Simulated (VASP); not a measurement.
Input of a VASP 6.6.1 run:

Contents of run.py:

```python
from ase.calculators.vasp import Vasp
from ase.eos import EquationOfState
from ase.io import Trajectory
from ase.io import read
from ase.units import GPa

atoms = read('POSCAR')
atoms.set_initial_magnetic_moments([0.0, 0.0, 0.0, 0.0, 0.0, 0.0, 2.0, -2.0])
calc = Vasp(
    directory='calc',
    xc='revpbe',
    pp='PBE',
    setups='recommended',
    prec='Accurate',
    encut=520,
    ediff=1e-06,
    ismear=1,
    sigma=0.1,
    lreal=False,
    lasph=True,
    nelm=100,
    algo='Fast',
    isif=2,
    lwave=False,
    lcharg=False,
    ispin=2,
    lorbit=11,
    lmaxmix=4,
    ldautype=2,
    ldauprint=1,
    ivdw=12,
    ldau_luj={'V': {'L': 2, 'U': 1, 'J': 0}},
    kpts=[7, 7, 7],
    gamma=True,
)
atoms.calc = calc
cell = atoms.cell.copy()
volumes, energies = [], []
traj = Trajectory('eos.traj', 'w')
for x in [0.94, 0.96, 0.98, 1.0, 1.02, 1.04, 1.06]:
    atoms.set_cell(cell * x ** (1 / 3), scale_atoms=True)
    volumes.append(atoms.get_volume())
    energies.append(atoms.get_potential_energy())
    traj.write(atoms)
    print(f'{x:5.2f} {volumes[-1]:12.5f} {energies[-1]:14.6f}')

v0, e0, B = EquationOfState(volumes, energies, eos='birchmurnaghan').fit()
print(f'V0 = {v0:.4f} A^3, E0 = {e0:.6f} eV, B = {B / GPa:.2f} GPa')
```

File POSCAR:

```
Be3V
1.0
    0.0000000000      3.3333928800      3.3333928800
    3.3333928800      0.0000000000      3.3333928800
    3.3333928800      3.3333928800      0.0000000000
Be V
6 2
Direct
    0.5000000000      0.0000000000      0.0000000000
    0.0000000000      0.5000000000      0.5000000000
    0.0000000000      0.5000000000      0.0000000000
    0.5000000000      0.0000000000      0.5000000000
    0.0000000000      0.0000000000      0.5000000000
    0.5000000000      0.5000000000      0.0000000000
    0.0000000000      0.0000000000      0.0000000000
    0.5000000000      0.5000000000      0.5000000000
```

Potentials or basis: VASP PAW PBE potentials, release 64 (Be, V_sv).

Launch:

```bash
$ python run.py
```

Problem. What does it give for the bulk modulus?

Solution. 165 GPa.

Problem. Estimate the pressure derivative of the bulk modulus.

Solution. 3.7.

Energy against volume, from the lowest point:
```csv
volume (Å³/atom),energy (meV/atom)
8.704,0.00
8.889,0.16
9.075,4.14
9.260,11.57
9.445,22.14
9.630,35.55
9.815,51.54
```

Caveat: the PAW data sets were made with another functional, which shifts forces and pressure a little; the U is typed as a test and isn't derived for this compound. The state reached can hang on the start; a lower one may exist.

Run time: the revPBE+D3(BJ)+U equation of state behind this (8 atoms in its input) needed 9.6 min on one MPI rank of Intel Xeon Platinum 8488C (Sapphire Rapids). The host was shared with other jobs.
